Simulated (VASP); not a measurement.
Level of theory: PBE GGA, VASP's PBE PAW potentials (set 64) (plane waves; VASP).

VASP ran on this input.

**POSCAR**
```
CaO(110) slab
1
    3.4218915410    -0.0000000000    -0.0000000000
   -0.0000000000     4.8392848820     0.0000000000
    0.0000000000     0.0000000000    25.3569986126
Ca O
6 6
Direct
  0.0000000000   0.0000000000   0.3313140000
  0.5000000000   0.5000000000   0.3987890000
  0.0000000000   0.0000000000   0.4662630000
  0.5000000000   0.5000000000   0.5337370000
  0.0000000000   0.0000000000   0.6012110000
  0.5000000000   0.5000000000   0.6686860000
  0.5000000000   0.0000000000   0.3987890000
  0.0000000000   0.5000000000   0.3313140000
  0.5000000000   0.0000000000   0.5337370000
  0.0000000000   0.5000000000   0.4662630000
  0.5000000000   0.0000000000   0.6686860000
  0.0000000000   0.5000000000   0.6012110000
```

### INCAR
```
! general
SYSTEM = CaO(110) slab
PREC   = Normal
ENCUT  = 450
LREAL  = .FALSE.
LASPH  = .TRUE.

! electronic loop
EDIFF  = 1E-5
NELM   = 100
NELMIN = 4
ALGO   = Normal

! smearing
ISMEAR = 0
SIGMA  = 0.05

! functional
GGA    = PE

! ions
IBRION = 2
NSW    = 50
ISIF   = 2
EDIFFG = -0.03

! output
LWAVE  = .TRUE.
LCHARG = .FALSE.

! other
LDIPOL = .TRUE.
IDIPOL = 3
DIPOL  = 0.5 0.5 0.5
```

KPOINTS:
```
Automatic mesh
0
Gamma
6 4 1
0 0 0
```

POTCAR, in this order: Ca_sv O (PBE.64 set). Program: vasp_std.

Output

OSZICAR:
```
...
DAV:   1    -0.735650597382E+02   -0.95149E-01   -0.54510E+01  1368   0.377E+01    0.157E+00
DAV:   2    -0.736900347263E+02   -0.12497E+00   -0.15651E+00  1519   0.644E+00    0.762E-01
DAV:   3    -0.736843990963E+02    0.56356E-02   -0.67959E-02  2141   0.107E+00    0.357E-01
DAV:   4    -0.736819985143E+02    0.24006E-02   -0.13446E-02  1717   0.552E-01    0.141E-01
DAV:   5    -0.736819620393E+02    0.36475E-04   -0.27167E-03  1884   0.207E-01    0.612E-02
DAV:   6    -0.736819732605E+02   -0.11221E-04   -0.21370E-04  1981   0.614E-02    0.313E-02
DAV:   7    -0.736819710017E+02    0.22588E-05   -0.91111E-05  1564   0.484E-02
   2 F= -.73681971E+02 E0= -.73681971E+02  d E =-.212053E+00
       N       E                     dE             d eps       ncg     rms          rms(c)
DAV:   1    -0.731811724498E+02    0.50080E+00   -0.26057E+02  1368   0.821E+01    0.345E+00
DAV:   2    -0.738834685960E+02   -0.70230E+00   -0.85141E+00  1578   0.147E+01    0.194E+00
DAV:   3    -0.738413193096E+02    0.42149E-01   -0.38844E-01  2045   0.263E+00    0.899E-01
DAV:   4    -0.738257519857E+02    0.15567E-01   -0.70219E-02  1735   0.131E+00    0.384E-01
DAV:   5    -0.738249311501E+02    0.82084E-03   -0.17872E-02  1901   0.559E-01    0.131E-01
DAV:   6    -0.738250077166E+02   -0.76566E-04   -0.15364E-03  1836   0.172E-01    0.759E-02
DAV:   7    -0.738249821814E+02    0.25535E-04   -0.27652E-04  2252   0.742E-02    0.343E-02
DAV:   8    -0.738249895476E+02   -0.73662E-05   -0.10917E-04  1363   0.476E-02    0.115E-02
DAV:   9    -0.738249943788E+02   -0.48312E-05   -0.16700E-05  1136   0.211E-02
   3 F= -.73824994E+02 E0= -.73824994E+02  d E =-.355077E+00
       N       E                     dE             d eps       ncg     rms          rms(c)
DAV:   1    -0.738072928400E+02    0.17697E-01   -0.13705E+01  1368   0.188E+01    0.786E-01
DAV:   2    -0.738385257707E+02   -0.31233E-01   -0.39555E-01  1611   0.323E+00    0.381E-01
DAV:   3    -0.738368768425E+02    0.16489E-02   -0.15809E-02  2148   0.509E-01    0.179E-01
DAV:   4    -0.738363308047E+02    0.54604E-03   -0.33228E-03  1694   0.268E-01    0.561E-02
DAV:   5    -0.738363664577E+02   -0.35653E-04   -0.54233E-04  1694   0.970E-02    0.307E-02
DAV:   6    -0.738363743242E+02   -0.78665E-05   -0.51863E-05  1563   0.305E-02
   4 F= -.73836374E+02 E0= -.73836374E+02  d E =-.366457E+00
       N       E                     dE             d eps       ncg     rms          rms(c)
DAV:   1    -0.738362073641E+02    0.15909E-03   -0.15627E-01  1368   0.200E+00    0.838E-02
DAV:   2    -0.738365553315E+02   -0.34797E-03   -0.43636E-03  1605   0.340E-01    0.401E-02
DAV:   3    -0.738365383901E+02    0.16941E-04   -0.15458E-04  1980   0.515E-02    0.187E-02
DAV:   4    -0.738365352752E+02    0.31149E-05   -0.32282E-05  1276   0.278E-02
   5 F= -.73836535E+02 E0= -.73836535E+02  d E =-.366617E+00
       N       E                     dE             d eps       ncg     rms          rms(c)
DAV:   1    -0.738379197837E+02   -0.13814E-02   -0.87346E+00  1368   0.145E+01    0.594E-01
DAV:   2    -0.738529785795E+02   -0.15059E-01   -0.22176E-01  1606   0.245E+00    0.289E-01
DAV:   3    -0.738517548445E+02    0.12237E-02   -0.99751E-03  2222   0.420E-01    0.139E-01
DAV:   4    -0.738510736888E+02    0.68116E-03   -0.19591E-03  1711   0.254E-01    0.459E-02
DAV:   5    -0.738510705736E+02    0.31152E-05   -0.82524E-04  1807   0.123E-01    0.296E-02
DAV:   6    -0.738510745083E+02   -0.39346E-05   -0.13152E-04  1847   0.369E-02    0.194E-02
DAV:   7    -0.738510752135E+02   -0.70525E-06   -0.14719E-05  1090   0.218E-02
   6 F= -.73851075E+02 E0= -.73851075E+02  d E =-.145399E-01
       N       E                     dE             d eps       ncg     rms          rms(c)
DAV:   1    -0.738510679286E+02    0.65796E-05   -0.53219E-02  1474   0.114E+00    0.442E-02
DAV:   2    -0.738511635205E+02   -0.95592E-04   -0.13570E-03  1623   0.192E-01    0.219E-02
DAV:   3    -0.738511584386E+02    0.50819E-05   -0.57800E-05  1799   0.313E-02    0.110E-02
DAV:   4    -0.738511576932E+02    0.74539E-06   -0.12218E-05  1118   0.213E-02
   7 F= -.73851158E+02 E0= -.73851158E+02  d E =-.146224E-01
       N       E                     dE             d eps       ncg     rms          rms(c)
DAV:   1    -0.738513890255E+02   -0.23059E-03   -0.24170E+00  1368   0.742E+00    0.252E-01
DAV:   2    -0.738558419101E+02   -0.44529E-02   -0.52979E-02  1557   0.116E+00    0.125E-01
DAV:   3    -0.738556452086E+02    0.19670E-03   -0.18766E-03  2102   0.186E-01    0.707E-02
DAV:   4    -0.738554472921E+02    0.19792E-03   -0.68696E-04  1710   0.136E-01    0.280E-02
DAV:   5    -0.738554360894E+02    0.11203E-04   -0.18892E-04  1535   0.539E-02    0.157E-02
DAV:   6    -0.738554261260E+02    0.99634E-05   -0.27966E-05  1257   0.204E-02
   8 F= -.73855426E+02 E0= -.73855426E+02  d E =-.426843E-02
       N       E                     dE             d eps       ncg     rms          rms(c)
DAV:   1    -0.738538362181E+02    0.15999E-02   -0.13513E+00  1368   0.556E+00    0.188E-01
DAV:   2    -0.738562935808E+02   -0.24574E-02   -0.29503E-02  1588   0.867E-01    0.924E-02
DAV:   3    -0.738561683189E+02    0.12526E-03   -0.10110E-03  2116   0.138E-01    0.524E-02
DAV:   4    -0.738560428176E+02    0.12550E-03   -0.38711E-04  1655   0.104E-01    0.195E-02
DAV:   5    -0.738560365686E+02    0.62491E-05   -0.11047E-04  1448   0.411E-02    0.122E-02
DAV:   6    -0.738560309470E+02    0.56215E-05   -0.19120E-05  1169   0.172E-02
   9 F= -.73856031E+02 E0= -.73856031E+02  d E =-.487325E-02
       N       E                     dE             d eps       ncg     rms          rms(c)
DAV:   1    -0.738560051319E+02    0.31437E-04   -0.42470E-02  1420   0.986E-01    0.336E-02
DAV:   2    -0.738560887247E+02   -0.83593E-04   -0.94461E-04  1573   0.154E-01    0.177E-02
DAV:   3    -0.738560876419E+02    0.10829E-05   -0.30591E-05  1270   0.256E-02    0.103E-02
DAV:   4    -0.738560906516E+02   -0.30097E-05   -0.13857E-05  1014   0.209E-02
  10 F= -.73856091E+02 E0= -.73856091E+02  d E =-.493296E-02
       N       E                     dE             d eps       ncg     rms          rms(c)
DAV:   1    -0.738557996648E+02    0.28798E-03   -0.11538E+00  1369   0.545E+00    0.208E-01
DAV:   2    -0.738580048377E+02   -0.22052E-02   -0.26990E-02  1558   0.865E-01    0.939E-02
DAV:   3    -0.738579985305E+02    0.63072E-05   -0.94335E-04  2133   0.121E-01    0.448E-02
DAV:   4    -0.738579761128E+02    0.22418E-04   -0.16883E-04  1604   0.675E-02    0.150E-02
DAV:   5    -0.738579779912E+02   -0.18784E-05   -0.35812E-05  1270   0.250E-02
  11 F= -.73857978E+02 E0= -.73857978E+02  d E =-.188734E-02
       N       E                     dE             d eps       ncg     rms          rms(c)
DAV:   1    -0.738552558568E+02    0.27203E-02   -0.18980E+00  1368   0.699E+00    0.270E-01
DAV:   2    -0.738588796539E+02   -0.36238E-02   -0.44543E-02  1550   0.111E+00    0.120E-01
DAV:   3    -0.738588687363E+02    0.10918E-04   -0.15655E-03  2131   0.155E-01    0.572E-02
DAV:   4    -0.738588278420E+02    0.40894E-04   -0.28513E-04  1628   0.879E-02    0.197E-02
DAV:   5    -0.738588305531E+02   -0.27110E-05   -0.61119E-05  1263   0.328E-02
  12 F= -.73858831E+02 E0= -.73858831E+02  d E =-.273990E-02
       N       E                     dE             d eps       ncg     rms          rms(c)
DAV:   1    -0.738587524593E+02    0.75383E-04   -0.24361E-01  1368   0.256E+00    0.104E-01
DAV:   2    -0.738592983486E+02   -0.54589E-03   -0.67991E-03  1547   0.431E-01    0.468E-02
DAV:   3    -0.738592868969E+02    0.11452E-04   -0.22822E-04  2057   0.633E-02    0.232E-02
DAV:   4    -0.738592807149E+02    0.61819E-05   -0.53599E-05  1345   0.370E-02
  13 F= -.73859281E+02 E0= -.73859281E+02  d E =-.450162E-03
```

OUTCAR:
```
------------------------ aborting loop because EDIFF is reached ----------------------------------------
  FORCE on cell =-STRESS in cart. coord.  units (eV):
  Direction    XX          YY          ZZ          XY          YZ          ZX
  --------------------------------------------------------------------------------------
  Total        4.4468205     -8.5267812     -1.4218985      0.0000000      0.0000000      0.0000000
  in kB       16.9673846    -32.5349710     -5.4254268      0.0000000      0.0000000      0.0000000
  external PRESSURE =      -6.9976710 kB  Pullay stress =       0.0000000 kB
  volume of cell :      419.90
      direct lattice vectors                 reciprocal lattice vectors
     3.421891541  0.000000000  0.000000000     0.292236030  0.000000000  0.000000000
     0.000000000  4.839284882  0.000000000     0.000000000  0.206642102  0.000000000
     0.000000000  0.000000000 25.356998613     0.000000000  0.000000000  0.039436844
 POSITION                                       TOTAL-FORCE (eV/Angst)
 -----------------------------------------------------------------------------------
      0.00000      0.00000      8.49865         0.000000      0.000000      0.017458
      1.71095      2.41964     10.02373         0.000000      0.000000      0.004805
      0.00000      0.00000     11.85430         0.000000      0.000000      0.013904
      1.71095      2.41964     13.50270         0.000000      0.000000     -0.013904
      0.00000      0.00000     15.33327         0.000000      0.000000     -0.004805
      1.71095      2.41964     16.85834         0.000000      0.000000     -0.017458
      1.71095      0.00000      9.99390         0.000000      0.000000      0.026610
      0.00000      2.41964      8.53549         0.000000      0.000000      0.010356
      1.71095      0.00000     13.47016         0.000000      0.000000      0.007425
      0.00000      2.41964     11.88684         0.000000      0.000000     -0.007425
      1.71095      0.00000     16.82151         0.000000      0.000000     -0.010356
      0.00000      2.41964     15.36310         0.000000      0.000000     -0.026610
 -----------------------------------------------------------------------------------
    total drift:                                0.000000      0.000000      0.000000
  FREE ENERGIE OF THE ION-ELECTRON SYSTEM (eV)
  ---------------------------------------------------
  free  energy   TOTEN  =       -73.8592807149 eV

  energy  without entropy=      -73.8592807149  energy(sigma->0) =      -73.85928071

 reached required accuracy - stopping structural energy minimisation
```
(Selected blocks of OUTCAR.)

### CONTCAR
```
CaO(110) slab
   1.00000000000000
     3.4218915409999999    0.0000000000000000    0.0000000000000000
     0.0000000000000000    4.8392848820000003    0.0000000000000000
     0.0000000000000000    0.0000000000000000   25.3569986126000018
  Ca              O
     6     6
Direct
     0.0000000000000000    0.0000000000000000    0.3351600919273164
     0.5000000000000000    0.5000000000000000    0.3953043362422105
     0.0000000000000000    0.0000000000000000    0.4674963192795151
     0.5000000000000000    0.5000000000000000    0.5325036807204848
     0.0000000000000000    0.0000000000000000    0.6046956637577893
     0.5000000000000000    0.5000000000000000    0.6648399080726834
     0.5000000000000000    0.0000000000000000    0.3941278148787976
     0.0000000000000000    0.5000000000000000    0.3366128057020203
     0.5000000000000000    0.0000000000000000    0.5312205105688361
     0.0000000000000000    0.5000000000000000    0.4687794894311639
     0.5000000000000000    0.0000000000000000    0.6633871942979797
     0.0000000000000000    0.5000000000000000    0.6058721851212024
```

### OUTCAR
```
 val. band max:       -1.0558536549   @ k =   0.0000   0.0000   0.0000

 cond. band min:       1.1525628208   @ k =   0.0000   0.0000   0.0000


 Fermi energy:        -0.8218308209

 k-point     1 :       0.0000    0.0000    0.0000
  band No.  band energies     occupation
      1     -40.1883      2.00000
      2     -40.1883      2.00000
      3     -39.3789      2.00000
      4     -39.3105      2.00000
      5     -38.6919      2.00000
      6     -38.6909      2.00000
      7     -21.5635      2.00000
      8     -21.5600      2.00000
      9     -21.1947      2.00000
     10     -21.1946      2.00000
     11     -21.1017      2.00000
     12     -21.1011      2.00000
     13     -20.6690      2.00000
     14     -20.6143      2.00000
     15     -20.6083      2.00000
     16     -20.3485      2.00000
     17     -20.3066      2.00000
     18     -20.2280      2.00000
     19     -19.9986      2.00000
     20     -19.9421      2.00000
     21     -19.8541      2.00000
     22     -19.8479      2.00000
     23     -19.6137      2.00000
     24     -19.6111      2.00000
     25     -17.0697      2.00000
     26     -16.9844      2.00000
     27     -16.4845      2.00000
     28     -16.4536      2.00000
     29     -15.6422      2.00000
     30     -15.6374      2.00000
     31      -3.6752      2.00000
     32      -3.4830      2.00000
     33      -2.9046      2.00000
     34      -2.8444      2.00000
     35      -2.8435      2.00000
     36      -2.8194      2.00000
     37      -2.8068      2.00000
     38      -2.5370      2.00000
     39      -2.4972      2.00000
     40      -2.2098      2.00000
     41      -2.0068      2.00000
     42      -1.8283      2.00000
     43      -1.6789      2.00000
     44      -1.6136      2.00000
     45      -1.4362      2.00000
     46      -1.4015      2.00000
     47      -1.0967      2.00000
     48      -1.0559      2.00000
     49       1.1526      0.00000
     50       1.2276      0.00000
     51       2.5815      0.00000
...
```

At this cut-off the stress carries a Pulay error, which pulls relaxed volumes low.

The cell is a thin slab with vacuum, built from CaO (rock salt): (110) face.
